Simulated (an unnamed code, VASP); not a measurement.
**SnPtSeS3 (1T-PtSSe under 1T-SnS2, AA) in two plane-wave programs**

Wanted: the spread between two codes on one cell, functional and k mesh. The cell is taken from a series of runs on this material, whose earlier steps may have relaxed, scaled, displaced or heated it; both programs get it as it stands.

Calculated with the unnamed code; plane waves, with VASP 6.6.1 beside it; LDA.

### Step 1. The starting structure

The cell holds 6 atoms: 1 Se, 1 Pt, 3 S and 1 Sn. Its edges and angles: a = 3.623 Å, b = 3.623 Å, c = 25.842 Å, α = 90.0°, β = 90.0°, γ = 120.0°. Vacuum lies along c.

### Step 2. The unnamed code: single point, LDA

The unnamed code runs on its default PAW (the set named soft_2) files.

A single point takes one fixed geometry, so differences don't come from the geometry; what else differs is listed under the comparison.

File input.yaml:

```yaml
crystal:
  lattice:
    - [3.6230335845, 0.0, 0.0]
    - [-1.8115167922, 3.1376391229, 0.0]
    - [0.0, 0.0, 25.8418049611]
  atoms:
    - { symbol: Se, position: [0.6666666667, 0.3333333333, 0.3482728863] }
    - { symbol: Pt, position: [0.0, 0.0, 0.3989842893] }
    - { symbol: S, position: [0.3333333333, 0.6666666667, 0.4439727092] }
    - { symbol: S, position: [0.6666666667, 0.3333333333, 0.5379534378] }
    - { symbol: Sn, position: [0.0, 0.0, 0.5949715667] }
    - { symbol: S, position: [0.3333333333, 0.6666666667, 0.6517271137] }
kpoints:
  mp_grid: { grid: [18, 18, 1] }
  band_path:
    path: [[0, 0, 0], [0.5, 0, 0], [0.33333333, 0.33333333, 0], [0, 0, 0]]
    npoints: 16
hamiltonian:
  xc: lda
scf:
  occupations: { method: fermi_dirac, width: 0.02585 }
  convergence: { dr2_threshold: 1.0e-10 }
efield:
  axis: 3
  dipole_correction: true
  ramp_position: 0.97
  ramp_width: 0.06
  amplitude: 0
output:
  dos: { projected: true, e_range: [-6, 5] }
  bader: true
  write_potential: true
  write_density: true
  volumetric_format: npy
  elf: true
```

Command:

```sh
> dft run input.yaml --threads 4 --pin off --max-ram 6144MiB --backend cpu --events-out ev --progress --plain --runs-dir out
```

Numbers of over 12 decimals in the logs are rounded to 6 here.

The program printed:

```text
Engine: dft, aarch64-unknown-linux-gnu
Pseudopotentials: kind: paw
Pseudopotential: Se, paw, valence charge 16, recommended cutoff 420 eV (normal), Se.paw
Pseudopotential: Pt, paw, valence charge 18, recommended cutoff 420 eV (normal), Pt.paw
Pseudopotential: S, paw, valence charge 6, recommended cutoff 420 eV (normal), S.paw
Pseudopotential: Sn, paw, valence charge 14, recommended cutoff 420 eV (normal), Sn.paw
Functional definition: SPW92
  exchange = slater_x
  correlation = pw_c
Crystal: 6 atoms, lattice volume = 293.764 Å³
Basis set: ecut = 420 eV, 5631 PW (Γ)
Bands: 40, of which v1, the nominal top of the filled ones, is band 33 counted from 1 (32 counted from 0)
Symmetry: 6 space group operations
Space group: P3m1 (ITA 156), of the structure as read, at distance tolerance 6.6e-5 Å
k-points: 37 of 324 (time reversal used)
Non-local potential: Se, projectors of the file, l = 0: 2, l = 1: 2, l = 2: 3, l = 3: 1
Non-local potential: Pt, projectors of the file, l = 0: 3, l = 1: 2, l = 2: 2, l = 3: 1
Non-local potential: S, projectors of the file, l = 0: 2, l = 1: 2, l = 2: 2
Non-local potential: Sn, projectors of the file, l = 0: 2, l = 1: 2, l = 2: 2, l = 3: 2
PAW form: soft (Blöchl's): semilocal exchange-correlation on the pseudo side does not see the compensation charge
PAW frozen core: Se, regenerated for the run's functional, and the local potential with it (the file was generated under x = pbe(κ = 0.804, μ = 0.219515), c = pbe(β = 0.066725))
PAW frozen core: Pt, regenerated for the run's functional, and the local potential with it (the file was generated under x = pbe(κ = 0.804, μ = 0.219515), c = pbe(β = 0.066725))
PAW frozen core: S, regenerated for the run's functional, and the local potential with it (the file was generated under x = pbe(κ = 0.804, μ = 0.219515), c = pbe(β = 0.066725))
PAW frozen core: Sn, regenerated for the run's functional, and the local potential with it (the file was generated under x = pbe(κ = 0.804, μ = 0.219515), c = pbe(β = 0.066725))
PAW one-centre angular grid: Se, 590 points (default); XC on 64 Gauss nodes
PAW one-centre angular grid: Pt, 590 points (default); XC on 64 Gauss nodes
PAW one-centre angular grid: S, 110 points (default); XC on 64 Gauss nodes
PAW one-centre angular grid: Sn, 590 points (default); XC on 64 Gauss nodes
Initial density: superposition of atomic densities (neutral atoms: chi_scale 0, normalization atom), corrected by the library's trained network
Initial wavefunctions: pseudopotential atomic-orbital guess
Functional: x = slater, c = lda
SCF iter   1: F=—  HF=-26118.647344 eV  |F-HF|=—  |Δ(HF+E_count)|=         —  Δρ=4.64e-3  dr2=9.26e-2  ethr=1.77e-3  p=-0.038 e·Å  D=-2.34e-2 V/Å  ΔV_dip=0.60 eV  dr2_dipole=6.97e-3  V_vac-E_F(+/−)=5.61/5.01 eV  ⟨swp⟩=11.8  Hψ=7993  notcnv=0
efield: sawtooth ramp at fractional position 0.9700 (set: `efield.ramp_position`, or a place that a band, a saddle search or an elastic batch's reference lends), width 0.0600; the density the first Hamiltonian is built on has a dipole p = -0.038 e·Å; the dipole correction subtracts the counter field D = -2.34e-2 V/Å, which shifts the + side's vacuum level by +0.60 eV against the − side's; the planar-averaged density in the ramp window peaks in size at 8.8e-6 e/Å³
preconditioner: auto → Resta (q_TF=auto, 2.127 Å⁻¹)  ε∞=2.4  [insulator: Δε(μ)=0.703 eV  Ē_g=12.547 eV  σ=0.026 eV  W_gap=1.00  n_scr=46 (ndim 8)  ℏωp=15.0 eV  f_vac=0.574  D(μ)=0.00/eV (n_scr^D=0)  ε∞_Penn≈2.4  vacuum switching on, ρ_ref=1.1e-2 e/Å³]
SCF iter   2: F=—  HF=-26118.636294 eV  |F-HF|=—  |Δ(HF+E_count)|=   1.10e-2  Δρ=2.53e-3  dr2=8.36e-2  ethr=1.40e-4  p=-0.007 e·Å  D=-4.54e-3 V/Å  ΔV_dip=0.12 eV  dr2_dipole=2.72e-2  V_vac-E_F(+/−)=5.44/5.32 eV  ⟨swp⟩=3.2  Hψ=2576  notcnv=0  defer=83
SCF iter   3: F=—  HF=-26118.635059 eV  |F-HF|=—  |Δ(HF+E_count)|=   1.24e-3  Δρ=2.18e-3  dr2=8.09e-2  ethr=1.27e-4  p=-0.049 e·Å  D=-3.05e-2 V/Å  ΔV_dip=0.79 eV  dr2_dipole=2.66e-2  V_vac-E_F(+/−)=5.66/4.87 eV  ⟨swp⟩=3.2  Hψ=2163  notcnv=0  defer=85
SCF iter   4: F=—  HF=-26118.626891 eV  |F-HF|=—  |Δ(HF+E_count)|=   8.17e-3  Δρ=7.31e-4  dr2=1.71e-3  ethr=1.23e-4  p=-0.031 e·Å  D=-1.92e-2 V/Å  ΔV_dip=0.50 eV  dr2_dipole=1.59e-4  V_vac-E_F(+/−)=5.56/5.07 eV  ⟨swp⟩=2.1  Hψ=1899  notcnv=0  defer=88
SCF iter   5: F=—  HF=-26118.626869 eV  |F-HF|=—  |Δ(HF+E_count)|=   2.20e-5  Δρ=2.78e-4  dr2=1.79e-4  ethr=2.59e-6  p=-0.031 e·Å  D=-1.89e-2 V/Å  ΔV_dip=0.49 eV  dr2_dipole=9.34e-7  V_vac-E_F(+/−)=5.56/5.08 eV  ⟨swp⟩=2.0  Hψ=1860  notcnv=0  defer=88
SCF iter   6: F=—  HF=-26118.626866 eV  |F-HF|=—  |Δ(HF+E_count)|=   3.54e-6  Δρ=7.72e-5  dr2=1.63e-5  ethr=2.71e-7  p=-0.031 e·Å  D=-1.91e-2 V/Å  ΔV_dip=0.49 eV  dr2_dipole=1.86e-8  V_vac-E_F(+/−)=5.57/5.08 eV  ⟨swp⟩=2.0  Hψ=2014  notcnv=0  defer=88
SCF iter   7: F=—  HF=-26118.626861 eV  |F-HF|=—  |Δ(HF+E_count)|=   4.89e-6  Δρ=2.49e-5  dr2=6.54e-6  ethr=2.47e-8  p=-0.031 e·Å  D=-1.93e-2 V/Å  ΔV_dip=0.50 eV  dr2_dipole=6.23e-7  V_vac-E_F(+/−)=5.58/5.08 eV  ⟨swp⟩=2.4  Hψ=2288  notcnv=0  defer=88
SCF iter   8: F=—  HF=-26118.626864 eV  |F-HF|=—  |Δ(HF+E_count)|=   2.49e-6  Δρ=1.47e-5  dr2=2.46e-6  ethr=9.92e-9  p=-0.031 e·Å  D=-1.92e-2 V/Å  ΔV_dip=0.50 eV  dr2_dipole=1.35e-7  V_vac-E_F(+/−)=5.57/5.08 eV  ⟨swp⟩=1.9  Hψ=1667  notcnv=0  defer=88
SCF iter   9: F=—  HF=-26118.626912 eV  |F-HF|=—  |Δ(HF+E_count)|=   4.82e-5  Δρ=6.36e-6  dr2=1.37e-7  ethr=3.73e-9  p=-0.031 e·Å  D=-1.93e-2 V/Å  ΔV_dip=0.50 eV  dr2_dipole=1.19e-8  V_vac-E_F(+/−)=5.58/5.08 eV  ⟨swp⟩=1.9  Hψ=1550  notcnv=0  defer=88
SCF iter  10: F=—  HF=-26118.626912 eV  |F-HF|=—  |Δ(HF+E_count)|=   3.92e-8  Δρ=1.94e-6  dr2=1.22e-8  ethr=2.08e-10  p=-0.031 e·Å  D=-1.93e-2 V/Å  ΔV_dip=0.50 eV  dr2_dipole=2.42e-9  V_vac-E_F(+/−)=5.58/5.08 eV  ⟨swp⟩=2.0  Hψ=1976  notcnv=0  defer=88
SCF iter  11: F=—  HF=-26118.626912 eV  |F-HF|=—  |Δ(HF+E_count)|=   4.97e-9  Δρ=4.91e-7  dr2=9.95e-10  ethr=1.84e-11  p=-0.031 e·Å  D=-1.93e-2 V/Å  ΔV_dip=0.50 eV  dr2_dipole=6.14e-13  V_vac-E_F(+/−)=5.58/5.08 eV  ⟨swp⟩=2.0  Hψ=2038  notcnv=0  defer=88
SCF iter  12: F=—  HF=-26118.626912 eV  |F-HF|=—  |Δ(HF+E_count)|=  3.75e-10  Δρ=1.80e-7  dr2=2.94e-10  ethr=1.51e-12  p=-0.031 e·Å  D=-1.93e-2 V/Å  ΔV_dip=0.50 eV  dr2_dipole=1.25e-10  V_vac-E_F(+/−)=5.58/5.08 eV  ⟨swp⟩=2.0  Hψ=2024  notcnv=0  defer=88
SCF iter  13: F=-26118.626912 eV  HF=-26118.626912 eV  |F-HF|=5.82e-11  |Δ(HF+E_count)|=  1.82e-11  Δρ=6.91e-8  dr2=5.12e-11  ethr=1.00e-12  p=-0.031 e·Å  D=-1.93e-2 V/Å  ΔV_dip=0.50 eV  dr2_dipole=7.63e-12  V_vac-E_F(+/−)=5.58/5.08 eV  ⟨swp⟩=10.1  Hψ=4158  notcnv=0
SCF 1 converged in 13 iterations: F = -26118.626912 eV  dr2 = 5.12e-11
  greatest PAW one-centre occupation: 1.000 electrons in one spin orbital (limit 2), on the Se atom at site 0 (counted from 0), in its partial waves of l = 2
NSCF: frozen V_eff on 49 k-points
efield: sawtooth ramp at fractional position 0.9700 (kept from the solve that this one continues, or follows in the run), width 0.0600; the density the first Hamiltonian is built on has a dipole p = -0.031 e·Å; the dipole correction subtracts the counter field D = -1.93e-2 V/Å, which shifts the + side's vacuum level by +0.50 eV against the − side's; the planar-averaged density in the ramp window peaks in size at 7.2e-6 e/Å³
WARN: The output density's exchange-correlation potential varies sharply where the density is thin. Do not read a vacuum level from v_tot or v_xc, or from such a field of the output density. On a cell that repeats whose density bears no net charge and no dipole along the vacuum's axis use v_es (v_loc + v_h of the components); under efield.dipole_correction with no amplitude use v_es + v_field, which holds any externa [...]
SCF converged after 13 iterations
Free energy (F): -26118.626912 eV
Harris-Foulkes:  -26118.626912 eV  (|F-HF|=5.82e-11)
Internal energy: -26118.626911 eV  (E = F + TS)
E sigma→0 (E₀):  -26118.626911 eV
Entropy (-TS):   -0.000001 eV (-0.000 meV/atom)
Fermi energy:    1.010482 eV
Dipole field:    D = -0.019329 V/Å  (p = -0.031379 e·Å, saw-weighted, corrected)
Work function:   Φ+ = 5.5764 eV   Φ− = 5.0769 eV
Levels:          The Fermi level and band energies are counted from a zero that moves with the ramp; work functions are not
--- Per-component energies (eV) ---
  E_band       = -1382.533832
  E_kinetic    = 1268.638834
  E_local      = -65265.346507  (includes V_loc(G=0)·N_el)
  E_nonlocal   = -319.701262
  E_hartree    = 32080.165528
  E_xc         = -1030.830518
  E_vxc        = -762.382443  (∫ρ·V_xc dr)
  E_paw        = -16711.980691  (= ΣΔE_a)
  E_vpaw       = -463.017927  (= ΣTr[D̂ρ^β])
  E_aug_tail   = -0.000424  (compensation charges beyond the density's cutoff)
  E_efield     = 0.000303  (sawtooth field / dipole correction)
  E_vefield    = -1.055506  (∫n·V_field dr)
  E_ewald      = 23856.862103
  E_core_change = 3.565723  (= ΣΔE_core)
  E_smearing   = -0.000001  (= −TS)
  E_closure    = 0.000000  (closes the sum)
  Σ components = -26118.626912   (vs F -26118.626912, Δ=0.00e0)
--- Band table (eV; the first three rows and the last of 37) ---
  k-point 0: bands = [... 29 lower, -0.4599, -0.0058, -0.0058, 0.1655, 2.3999, 3.3337, 3.3337, 3.3777, ... 3 higher]
  k-point 1: bands = [... 29 lower, -0.4237, -0.1375, 0.0093, 0.3878, 2.4961, 3.1095, 3.2749, 3.5902, ... 3 higher]
  k-point 2: bands = [... 29 lower, -0.3913, -0.2236, 0.0314, 0.6391, 2.3702, 2.8844, 3.1318, 4.0259, ... 3 higher]
  k-point 36: bands = [... 29 lower, -1.3042, -1.2211, -0.7679, -0.3656, 1.8603, 2.2797, 2.5644, 5.7590, ... 3 higher]
--- Bader charges: 6 sites ---
  site symbol  charge [e]  shift [e]
     0     Se     -0.0135     0.0033
     1     Pt      0.2037     0.0090
     2      S     -0.1987     0.0058
     3      S     -0.7085     0.0006
     4     Sn      1.4502     0.0012
     5      S     -0.7333     0.0006
  estimated error of the sums over rays = 6.0e-4 e
```

Wall time 28 s (4 threads of Arm Neoverse V2, shared host); peak memory 0.97 GiB.

Reading the cycles: dr2 is the Hartree energy of the density residual (eV), the measure of convergence; HF is the Harris–Foulkes estimate of the energy, which meets the free energy F at convergence.

### Step 3. VASP: single point, LDA

The same cell, functional (in two slightly different forms), mesh and smearing now go to VASP, with its own data sets.

Lines of VASP's logs that name or quote its potential files are left out.

File INCAR:

```
SYSTEM = SnPtSeS3
PREC = Accurate
ENCUT = 400
EDIFF = 1E-06
NELM = 120
ISMEAR = -1
SIGMA = 0.02585
LREAL = .FALSE.
ALGO = Normal
GGA = PW92
NBANDS = 30
LASPH = .TRUE.
LORBIT = 11
LWAVE = .FALSE.
LCHARG = .FALSE.
ISIF = 2
LDIPOL = .TRUE.
IDIPOL = 3
DIPOL = 0.5 0.5 0.495
LVHAR = .TRUE.
GGA_COMPAT = .FALSE.
EFERMI = MIDGAP
NELMDL = -8
KPAR = 2
```

File POSCAR:

```
SnPtSeS3
1.0
    3.6230335845      0.0000000000      0.0000000000
   -1.8115167922      3.1376391229      0.0000000000
    0.0000000000      0.0000000000     25.8418049611
Se Pt S Sn
1 1 3 1
Direct
    0.6666666667      0.3333333333      0.3482728863
    0.0000000000      1.0000000000      0.3989842893
    0.3333333334      0.6666666666      0.4439727092
    0.6666666667      0.3333333333      0.5379534378
    0.3333333334      0.6666666666      0.6517271137
    0.0000000000      1.0000000000      0.5949715667
```

File KPOINTS:

```
Automatic mesh
0
Gamma
18 18 1
0 0 0
```

PAW data sets: Se, Pt, S and Sn_d (LDA family, release 64).

Command:

```sh
> mpirun -np 2 vasp_std
```

The program printed:

```text
[banner, memory and clock lines left out]
running    2 mpi-ranks, on    1 nodes
 distrk:  each k-point on    1 cores,    2 groups
 distr:  one band on    1 cores,    1 groups

 POSCAR found type information on POSCAR SePtS Sn
 POSCAR found :  4 types and       6 ions
|                                                                             |
|               ----> ADVICE to this user running VASP <----                  |
|                                                                             |
|     You enforced a specific xc type in the INCAR file but a different       |
|     [... a line on the potential file left out ...]
|     I HOPE YOU KNOW WHAT YOU ARE DOING!                                     |
|                                                                             |

 LDA part: xc-table for (Slater(with rela. corr.)+PW92), standard interpolation
 POSCAR, INCAR and KPOINTS ok, starting setup
 FFT: planning ... GRIDC
 FFT: planning ... GRID_SOFT
 FFT: planning ... GRID
 WAVECAR not read
 entering main loop
       N       E                     dE             d eps       ncg     rms          rms(c)
DAV:   1     0.373451020669E+03    0.37345E+03   -0.17798E+04  2380   0.117E+03
DAV:   2     0.104518028568E+02   -0.36300E+03   -0.34900E+03  2840   0.279E+02
DAV:   3    -0.323205730797E+02   -0.42772E+02   -0.41888E+02  2746   0.116E+02
DAV:   4    -0.340729741312E+02   -0.17524E+01   -0.17348E+01  2890   0.259E+01
DAV:   5    -0.341342755626E+02   -0.61301E-01   -0.61247E-01  3082   0.460E+00
DAV:   6    -0.341361724119E+02   -0.18968E-02   -0.18966E-02  3146   0.760E-01
DAV:   7    -0.341362263642E+02   -0.53952E-04   -0.53949E-04  3286   0.114E-01
DAV:   8    -0.341362272349E+02   -0.87073E-06   -0.87060E-06  3002   0.140E-02    0.184E+01
DAV:   9    -0.327188202219E+02    0.14174E+01   -0.63550E+00  2532   0.221E+01    0.120E+01
DAV:  10    -0.325819032413E+02    0.13692E+00   -0.27015E+00  2538   0.134E+01    0.491E+00
DAV:  11    -0.324607165871E+02    0.12119E+00   -0.30756E-01  2574   0.516E+00    0.102E+00
DAV:  12    -0.324523517810E+02    0.83648E-02   -0.88340E-02  2596   0.201E+00    0.492E-01
DAV:  13    -0.324512350600E+02    0.11167E-02   -0.11886E-02  2706   0.620E-01    0.349E-01
DAV:  14    -0.324511160897E+02    0.11897E-03   -0.15816E-03  2742   0.306E-01    0.197E-01
[...]
DAV:  19    -0.324511736862E+02   -0.93742E-05   -0.29599E-06  2352   0.127E-02    0.657E-03
DAV:  20    -0.324511833752E+02   -0.96890E-05   -0.10713E-06  1836   0.522E-03    0.391E-03
DAV:  21    -0.324511943743E+02   -0.10999E-04   -0.63112E-07  1832   0.485E-03    0.159E-03
DAV:  22    -0.324512022882E+02   -0.79139E-05   -0.29484E-07  1760   0.257E-03    0.103E-03
DAV:  23    -0.324512143223E+02   -0.12034E-04   -0.11593E-06  1834   0.307E-03    0.223E-03
DAV:  24    -0.324512166764E+02   -0.23541E-05   -0.88163E-08  1746   0.150E-03    0.107E-03
DAV:  25    -0.324512187160E+02   -0.20396E-05   -0.15451E-07  1640   0.108E-03    0.700E-04
DAV:  26    -0.324512192312E+02   -0.51525E-06   -0.30646E-08  1668   0.779E-04
   1 F= -.32451219E+02 E0= -.32451219E+02  d E =-.571889E-06
```

Hardware: 2 MPI ranks of Intel Xeon Platinum 8375C at 2.90GHz (Ice Lake), shared host.

[end of part 1 of 2]

[Lines on the potential files, build, host, timing and source positions are cut from VASP's logs without a mark.]

[Logs are printed without paths, hosts, clocks, repeated set-up lines and the standing remarks that a program may print on its own settings, such as how far it seeks lower states.]

[Hosts, paths, dates, database ids (printed as entryN), source tags and the programs' standing remarks are cut or masked in the printed files.]

[VASP runs that did not converge can be left out without a line of their own.]
